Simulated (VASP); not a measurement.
VASP runs on In3Pt (space group Pm-3m) share one base input (PBE GGA, plane waves, VASP's PBE PAW potentials (set 64)) and change the settings named in each case.

**KPOINTS**
```
Automatic mesh
0
Gamma
7 7 7
0 0 0
```

File POSCAR:
```
In3Pt
1
    4.3097070000     0.0000000000     0.0000000000
    0.0000000000     4.3097070000     0.0000000000
    0.0000000000     0.0000000000     4.3097070000
In Pt
3 1
Direct
  0.0000000000   0.5000000000   0.5000000000
  0.5000000000   0.5000000000   0.0000000000
  0.5000000000   0.0000000000   0.5000000000
  0.0000000000   0.0000000000   0.0000000000
```

**INCAR**
```
SYSTEM = In3Pt
PREC = Accurate; ENCUT = 300; LREAL = .FALSE.
LASPH = .TRUE.
EDIFF = 1E-6; NELM = 100; ALGO = Normal
LMAXMIX = 6
ISMEAR = 0; SIGMA = 0.1
GGA = PE
ISIF = 2
LWAVE = .FALSE.; LCHARG = .FALSE.
```

POTCAR, in this order: In_d Pt (PBE.64 set). Program: vasp_std.

```tsv
change	E(σ→0) (eV/atom)	pressure (GPa)	−TS (eV)
base run	-3.4313	6.64	-0.0062
GGA = PS	-4.0129	1.35	-0.0062
GGA_COMPAT = .FALSE., LNONCOLLINEAR = .TRUE., LSORBIT = .TRUE., MAGMOM = 0.0 0.0 0.0 0.0 0.0 0.0 0.0 0.0 0.0 0.0 0.0 0.0, program vasp_ncl	-3.5329	?	?
KPOINTS 4×4×4 Γ-centred mesh	-3.4300	6.89	-0.0202
```

Problem. Complete the blanks.

Solution. 
- GGA_COMPAT = .FALSE., LNONCOLLINEAR = .TRUE., LSORBIT = .TRUE., MAGMOM = 0.0 0.0 0.0 0.0 0.0 0.0 0.0 0.0 0.0 0.0 0.0 0.0, program vasp_ncl, pressure (GPa): 6.56
- GGA_COMPAT = .FALSE., LNONCOLLINEAR = .TRUE., LSORBIT = .TRUE., MAGMOM = 0.0 0.0 0.0 0.0 0.0 0.0 0.0 0.0 0.0 0.0 0.0 0.0, program vasp_ncl, −TS (eV): -0.0065

Energies of different potentials or functionals have different zeros.  Unless said otherwise, spin-orbit coupling is left out, though it shifts the bands of the heavy elements here. At 300 eV the pressure can carry a Pulay error. Going from the 4×4×4 to the 7×7×7 mesh moves the pressure and −TS by more than spin-orbit coupling does, and no denser mesh was run, so the small spin-orbit shifts in these two columns hold for this mesh only.

Left out are runs that ran out of time, are held back, or changed the cell or the kind of run, fixed moments of cells without a moment, rows past the twelfth, gaps on odd meshes, pressures of charged cells and columns that move by less than the noise.

The structure was generated: In3Pt was put into an ordered model structure, which need not be its known phase. The cell was not relaxed at this level.
